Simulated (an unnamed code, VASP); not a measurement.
## Cross-check of InS (In2S2 monolayer) between VASP and the unnamed code

Aim: how closely do two programs agree when they are given the same cell, functional and k mesh? Of the first pair: The structure shown is the start of the unnamed-code relaxation below; VASP solves that cell, so the two are compared at the walk's first step.

Main program and level: unnamed code; plane waves, with VASP 6.6.1 beside it; PBE with D3(BJ).

**1. The starting structure**

The cell holds 4 atoms: 2 S and 2 In. Cell: a = 3.900 Å, b = 3.900 Å, c = 41.013 Å, α = 90.0°, β = 90.0°, γ = 120.0°. Vacuum lies along c.

**2. The unnamed code: relaxation, PBE with D3(BJ)**

The unnamed code runs on its default PAW (the set named soft_2) files.

The two programs are compared at the cell with which this relaxation starts, whose forces are those of its first step.

Input file input.yaml:

```yaml
crystal:
  lattice:
    - [3.9, 0.0, 0.0]
    - [-1.95, 3.3774990748, 0.0]
    - [0.0, 0.0, 41.0125560965]
  atoms:
    - { symbol: S, position: [0.3333333333, 0.6666666667, 0.4388899818] }
    - { symbol: In, position: [0.0, 0.0, 0.465376457] }
    - { symbol: In, position: [0.0, 0.0, 0.534623543] }
    - { symbol: S, position: [0.3333333333, 0.6666666667, 0.5611100182] }
  periodic: [true, true, false]
kpoints:
  mp_grid: { grid: [12, 12, 1] }
hamiltonian:
  xc: pbe
  dispersion: d3bj
scf:
  occupations: { method: fermi_dirac, width: 0.05 }
  convergence: { dr2_threshold: 1.0e-09 }
relax:
  f_tol: 0.004
  max_steps: 90
  cell: {}
output:
  write_potential: true
  write_density: true
  volumetric_format: npy
```

Started as:

```sh
dft run input.yaml --threads 4 --pin off --max-ram 8192MiB --backend cpu --events-out ev --progress --plain --runs-dir out
```

Numbers of over 12 decimals in the logs are rounded to 6 here.

The program printed:

```text
Warning: relax.cell: scf.convergence.dr2_threshold = 1e-9 eV is looser than the 1.77480525013e-10 eV advised for a relaxation that steers and ends on the stress (1e-10 eV for each atom of the cell: 4, times the square of relax.cell.stress_2d_tol = 0.05 N/m over 15.0 Å (the atoms' height at the walk's start and 5 Å past either face), 3.331e-2 GPa, over a crystal's default 0.05). What an SCF threshold leaves in a stress goes as its square root, and in the free energy as the threshold itself, and one threshold admits the most on a small cell: [figures from the program's tests cut] Set scf.convergence.dr2_threshold to 1.77480525013e-10 eV or tighter. [rest of the remark cut]
Engine: dft, x86_64-unknown-linux-gnu
Pseudopotentials: kind: paw
Pseudopotential: S, paw, valence charge 6, recommended cutoff 420 eV (normal), S.paw
Pseudopotential: In, paw, valence charge 13, recommended cutoff 420 eV (normal), In.paw
Functional definition: PBE
  parameter kappa = 0.804
  parameter beta = 0.066725
  exchange = pbe_x(kappa = kappa, mu = beta*pi^2/3)
  correlation = pbe_c(beta = beta)
Crystal: 4 atoms, lattice volume = 540.227 Å³
Basis set: ecut = 420 eV, 10709 PW (Γ), exchange–correlation on 54×54×576 points (8 copies of the dense FFT grid, shifted against one another)
Bands: 23, of which v1, the nominal top of the filled ones, is band 19 counted from 1 (18 counted from 0)
Symmetry: 12 space group operations
Space group: P-6m2 (ITA 187), of the structure as read, at distance tolerance 8.1e-5 Å
k-points: 19 of 144 (time reversal used)
Non-local potential: S, projectors of the file, l = 0: 2, l = 1: 2, l = 2: 2
Non-local potential: In, projectors of the file, l = 0: 2, l = 1: 2, l = 2: 2, l = 3: 2
PAW form: soft (Blöchl's): semilocal exchange-correlation on the pseudo side does not see the compensation charge
PAW one-centre angular grid: S, 110 points (default); XC on 64 Gauss nodes
PAW one-centre angular grid: In, 590 points (default); XC on 64 Gauss nodes
Initial density: superposition of atomic densities (neutral atoms: chi_scale 0, normalization atom), corrected by the library's trained network
Initial wavefunctions: pseudopotential atomic-orbital guess
Functional: x = pbe(κ = 0.804, μ = 0.219515), c = pbe(β = 0.066725)
SCF iter   1: F=—  HF=-13002.707054 eV  |F-HF|=—  |Δ(HF+E_count)|=         —  Δρ=9.43e-4  dr2=9.23e-3  ethr=1.77e-3  ⟨swp⟩=12.5  Hψ=3259  notcnv=0
preconditioner: auto → Resta (q_TF=auto, 1.753 Å⁻¹)  ε∞=1.5  [insulator: Δε(μ)=1.500 eV  Ē_g=13.478 eV  σ=0.050 eV  W_gap=1.00  n_scr=22 (ndim 8)  ℏωp=9.8 eV  f_vac=0.783  D(μ)=0.00/eV (n_scr^D=0)  ε∞_Penn≈1.5  vacuum switching on, ρ_ref=1.3e-2 e/Å³]
SCF iter   2: F=—  HF=-13002.707087 eV  |F-HF|=—  |Δ(HF+E_count)|=   3.26e-5  Δρ=3.34e-4  dr2=2.54e-3  ethr=2.43e-5  ⟨swp⟩=3.6  Hψ=1378  notcnv=0
SCF iter   3: F=—  HF=-13002.706996 eV  |F-HF|=—  |Δ(HF+E_count)|=   9.10e-5  Δρ=1.98e-4  dr2=3.21e-4  ethr=6.69e-6  ⟨swp⟩=3.4  Hψ=860  notcnv=0
SCF iter   4: F=—  HF=-13002.707362 eV  |F-HF|=—  |Δ(HF+E_count)|=   3.66e-4  Δρ=7.58e-5  dr2=3.90e-5  ethr=8.45e-7  ⟨swp⟩=3.3  Hψ=914  notcnv=0
SCF iter   5: F=—  HF=-13002.707455 eV  |F-HF|=—  |Δ(HF+E_count)|=   9.35e-5  Δρ=1.89e-5  dr2=2.24e-6  ethr=1.03e-7  ⟨swp⟩=2.7  Hψ=726  notcnv=0
SCF iter   6: F=—  HF=-13002.707542 eV  |F-HF|=—  |Δ(HF+E_count)|=   8.66e-5  Δρ=3.90e-6  dr2=7.07e-8  ethr=5.89e-9  ⟨swp⟩=3.2  Hψ=927  notcnv=0
SCF iter   7: F=—  HF=-13002.707542 eV  |F-HF|=—  |Δ(HF+E_count)|=   1.33e-7  Δρ=5.15e-7  dr2=1.49e-9  ethr=1.86e-10  ⟨swp⟩=2.9  Hψ=932  notcnv=0
SCF iter   8: F=-13002.707542 eV  HF=-13002.707542 eV  |F-HF|=7.79e-10  |Δ(HF+E_count)|=   6.79e-9  Δρ=1.54e-7  dr2=1.49e-10  ethr=2.63e-12  ⟨swp⟩=11.9  Hψ=3718  notcnv=0
SCF 1 converged in 8 iterations: F = -13002.707542 eV  dr2 = 1.49e-10
  greatest PAW one-centre occupation: 0.982 electrons in one spin orbital (limit 2), on the In atom at site 1 (counted from 0), in its partial waves of l = 2
relax step   1: F+E_penalty+E_count = -13002.70754221 eV  Δ(F+E_penalty+E_count) = +0.000e0 eV  max|allowed force component| = 7.863e-1 eV/Å  Δτ_max = 0.0000 Å  P = +1.426 N/m  Ω = 540.227 Å³  fix = [c, alpha, beta]  reactions: c +0.000 N/m  (8 SCF iters, accepted)
[...]
relax step   4: F+E_penalty+E_count = -13002.77244057 eV  Δ(F+E_penalty+E_count) = -3.758e-4 eV  max|allowed force component| = 8.963e-3 eV/Å  Δτ_max = 0.0046 Å  P = -0.046 N/m  Ω = 533.535 Å³  energy of the carried Pulay correction = +2.748e-4 eV  fix = [c, alpha, beta]  reactions: c +0.000 N/m  (7 SCF iters, accepted)
[...]
relax step   5: F+E_penalty+E_count = -13002.77248822 eV  Δ(F+E_penalty+E_count) = -4.764e-5 eV  max|allowed force component| = 2.281e-3 eV/Å  Δτ_max = 0.0012 Å  P = -0.014 N/m  Ω = 533.087 Å³  energy of the carried Pulay correction = +2.934e-4 eV  fix = [c, alpha, beta]  reactions: c +0.000 N/m  (6 SCF iters, accepted)
[...]
relax step   6: F+E_penalty+E_count = -13002.77221025 eV  Δ(F+E_penalty+E_count) = +2.780e-4 eV  max|allowed force component| = 2.217e-3 eV/Å  Δτ_max = 0.0000 Å  P = -0.015 N/m  Ω = 533.087 Å³  fix = [c, alpha, beta]  reactions: c +0.000 N/m  stress off target by 1.52e-2 N/m on what of the cell is left free  SCF on the basis re-selected at this cell (its energy is not comparable with the rows above)  (5 SCF iters)
basis re-selected at this cell: Δ(F+E_penalty+E_count) = +2.780e-4 eV, ΔP = -0.001 N/m vs the last step (what re-selecting the basis moved, of the pressure what is left beyond the Pulay correction that the steps carried, after the strain that the cell walked since its last selection, with what the two solves' SCF thresholds leave and, on support functions, any second-order correction that the steps lacked; it is no m [...]
WARN: The output density's exchange-correlation potential varies sharply where the density is thin. Do not read a vacuum level from v_tot or v_xc, or from such a field of the output density. On a cell that repeats whose density bears no net charge and no dipole along the vacuum's axis use v_es (v_loc + v_h of the components); under efield.dipole_correction with no amplitude use v_es + v_field, which holds any externa [...]
SCF converged after 5 iterations
Free energy (F): -13002.772210 eV
Harris-Foulkes:  -13002.772210 eV  (|F-HF|=5.46e-11)
Internal energy: -13002.772210 eV  (E = F + TS)
E sigma→0 (E₀):  -13002.772210 eV
Fermi energy:    -5.396351 eV
--- Per-component energies (eV) ---
  E_band       = -596.391191
  E_kinetic    = 697.959761
  E_local      = -83530.250733  (includes V_loc(G=0)·N_el)
  E_nonlocal   = 792.337431
  E_hartree    = 41216.989705
  E_xc         = -623.436004
  E_vxc        = -371.624733  (∫ρ·V_xc dr)
  E_paw        = -9511.870154  (= ΣΔE_a)
  E_vpaw       = -618.791506  (= ΣTr[D̂ρ^β])
  E_aug_tail   = 0.000055  (compensation charges beyond the density's cutoff)
  E_ewald      = 37956.336992
  E_disp       = -0.839262  (pairwise vdW)
  E_smearing   = -0.000000  (= −TS)
  E_closure    = -0.000000  (closes the sum)
  Σ components = -13002.772210   (vs F -13002.772210, Δ=0.00e0)
--- Forces (eV/Å), atoms counted from 1 ---
  atom   1  S     -0.00000000     0.00000000     0.00082533
  atom   2  In    -0.00000000    -0.00000000    -0.00221735
  atom   3  In    -0.00000000    -0.00000000     0.00221735
  atom   4  S     -0.00000000     0.00000000    -0.00082533
  max |Σ_I F_I| component: 7.40e-17 eV/Å
--- 2D stress c σ (N/m, compression-positive) ---
       -0.015211      -0.000000       0.000000
        0.000000      -0.015211       0.000000
        0.000000       0.000000       0.000000
  P = ½ c Tr σ = -0.0152 N/m
--- Band table (eV; the first three rows and the last of 19) ---
  k-point 0: bands = [... 15 lower, -7.1219, -7.0604, -7.0604, -6.4957, -4.5505, -3.1145, -0.7848, -0.7848]
  k-point 1: bands = [... 15 lower, -7.4063, -7.2016, -7.1315, -6.4496, -4.2351, -2.7767, -1.2219, -0.7207]
  k-point 2: bands = [... 15 lower, -7.9841, -7.4077, -7.3159, -6.4106, -3.7018, -2.4529, -1.6399, -0.6926]
  k-point 18: bands = [... 15 lower, -9.3541, -8.1910, -7.7818, -7.2973, -3.6789, -2.8683, -2.1426, -1.0973]
--- Relaxed structure (5 steps of the walk, 5 accepted, 1 SCFs on fresh bases) ---
  F+E_penalty+E_count = -13002.77221025 eV   max|allowed force component| = 2.217e-3 eV/Å   (the final SCF, on the basis selected at the relaxed cell)
  cell:  # Å, volume = 533.0866 Å³
    - [3.874139, 0, 0.0]
    - [-1.937069, 3.355103, 0.0]
    - [0.0, 0.0, 41.0125560965]
  atoms:
    - { symbol: S, position: [0.333333, 0.666667, 0.436757] }
    - { symbol: In, position: [0, -3.7007434155248937e-17, 0.465884] }
    - { symbol: In, position: [0, -3.7007434155248937e-17, 0.534116] }
    - { symbol: S, position: [0.333333, 0.666667, 0.563243] }
```

Elapsed: 1.9 min, on 4 threads of Intel Xeon at 2.50GHz (Skylake/Cascade Lake), shared host; peak memory 0.87 GiB.

The column dr2 measures how far the density is from self-consistency, as an energy; F and HF (Harris–Foulkes) agree once it is small.

**3. VASP: single point, PBE with D3(BJ), start cell, pair 1**

The same cell, functional, mesh and smearing now go to VASP, with its own data sets.

Lines of VASP's logs that name or quote its potential files are left out.

Input file INCAR:

```
SYSTEM = InS
PREC = Accurate
ENCUT = 400
EDIFF = 1E-06
NELM = 120
ISMEAR = -1
SIGMA = 0.05
LREAL = .FALSE.
ALGO = Normal
GGA = PE
IVDW = 12
NBANDS = 25
LORBIT = 11
LWAVE = .FALSE.
LCHARG = .FALSE.
ISIF = 2
LDIPOL = .TRUE.
IDIPOL = 3
DIPOL = 0.5 0.5 0.5
LVHAR = .TRUE.
LASPH = .TRUE.
GGA_COMPAT = .FALSE.
EFERMI = MIDGAP
NELMDL = -8
```

Input file POSCAR:

```
InS
1.0
    3.9000000000      0.0000000000      0.0000000000
   -1.9500000000      3.3774990000      0.0000000000
    0.0000000000      0.0000000000     41.0125560000
S In
2 2
Direct
    0.3333333333      0.6666666667      0.4388899829
    0.3333333333      0.6666666667      0.5611100171
    0.0000000000      0.0000000000      0.4653764569
    0.0000000000      0.0000000000      0.5346235431
```

Input file KPOINTS:

```
Automatic mesh
0
Gamma
12 12 1
0 0 0
```

The projector-augmented-wave data sets are S and In_d (PBE family, release 64).

Started as:

```sh
mpirun -np 1 vasp_std
```

The program printed:

```text
[banner, memory and clock lines left out]
running    1 mpi-ranks, on    1 nodes
 distrk:  each k-point on    1 cores,    1 groups
 distr:  one band on    1 cores,    1 groups

 POSCAR found type information on POSCAR S In
 POSCAR found :  2 types and       4 ions
 LDA part: xc-table for (Slater+PW92), standard interpolation
 POSCAR, INCAR and KPOINTS ok, starting setup
 FFT: planning ... GRIDC
 FFT: planning ... GRID_SOFT
 FFT: planning ... GRID
 WAVECAR not read
 entering main loop
       N       E                     dE             d eps       ncg     rms          rms(c)
DAV:   1     0.261033908535E+03    0.26103E+03   -0.13310E+04  1206   0.924E+02
DAV:   2     0.165581064389E+02   -0.24448E+03   -0.24062E+03  1163   0.268E+02
DAV:   3    -0.154667041485E+02   -0.32025E+02   -0.31869E+02  1268   0.113E+02
DAV:   4    -0.162030199643E+02   -0.73632E+00   -0.73506E+00  1225   0.220E+01
DAV:   5    -0.162276269120E+02   -0.24607E-01   -0.24603E-01  1457   0.367E+00
DAV:   6    -0.162282695253E+02   -0.64261E-03   -0.64258E-03  1491   0.507E-01
DAV:   7    -0.162282872483E+02   -0.17723E-04   -0.17722E-04  1472   0.805E-02
DAV:   8    -0.162282877136E+02   -0.46533E-06   -0.46530E-06  1324   0.134E-02    0.959E+00
DAV:   9    -0.154142277162E+02    0.81406E+00   -0.18648E+00  1274   0.208E+01    0.631E+00
DAV:  10    -0.154220711821E+02   -0.78435E-02   -0.97939E-01  1439   0.691E+00    0.160E+00
DAV:  11    -0.154024239149E+02    0.19647E-01   -0.14033E-01  1451   0.428E+00    0.151E+00
DAV:  12    -0.154038764536E+02   -0.14525E-02   -0.12661E-02  1111   0.618E-01    0.654E-01
DAV:  13    -0.154039472903E+02   -0.70837E-04   -0.18903E-03  1404   0.506E-01    0.421E-01
DAV:  14    -0.154040565642E+02   -0.10927E-03   -0.95596E-04  1278   0.269E-01    0.827E-02
[...]
DAV:  21    -0.154042785438E+02   -0.23106E-04   -0.11946E-06   936   0.115E-02    0.106E-02
DAV:  22    -0.154043071734E+02   -0.28630E-04   -0.19182E-06   818   0.573E-03    0.987E-03
DAV:  23    -0.154043106735E+02   -0.35001E-05   -0.48779E-07   914   0.883E-03    0.637E-03
DAV:  24    -0.154043133581E+02   -0.26846E-05   -0.93707E-08   681   0.239E-03    0.701E-04
DAV:  25    -0.154043172806E+02   -0.39225E-05   -0.46799E-08   800   0.214E-03    0.334E-03
DAV:  26    -0.154043189453E+02   -0.16648E-05   -0.23973E-08   766   0.213E-03    0.465E-04
DAV:  27    -0.154043211856E+02   -0.22403E-05   -0.26750E-08   742   0.606E-04    0.564E-04
DAV:  28    -0.154043221427E+02   -0.95708E-06   -0.15263E-08   746   0.520E-04
   1 F= -.16240736E+02 E0= -.16240736E+02  d E =-.305496E-07
```

(Continued in part 2 of 2.)

[Lines on the potential files, build, host, timing and source positions are cut from VASP's logs without a mark.]

[Logs are printed without paths, hosts, clocks, repeated set-up lines and the standing remarks that a program may print on its own settings, such as how far it seeks lower states.]

[Hosts, paths, dates, database ids (printed as entryN), source tags and the programs' standing remarks are cut or masked in the printed files.]

[VASP runs that did not converge can be left out without a line of their own.]
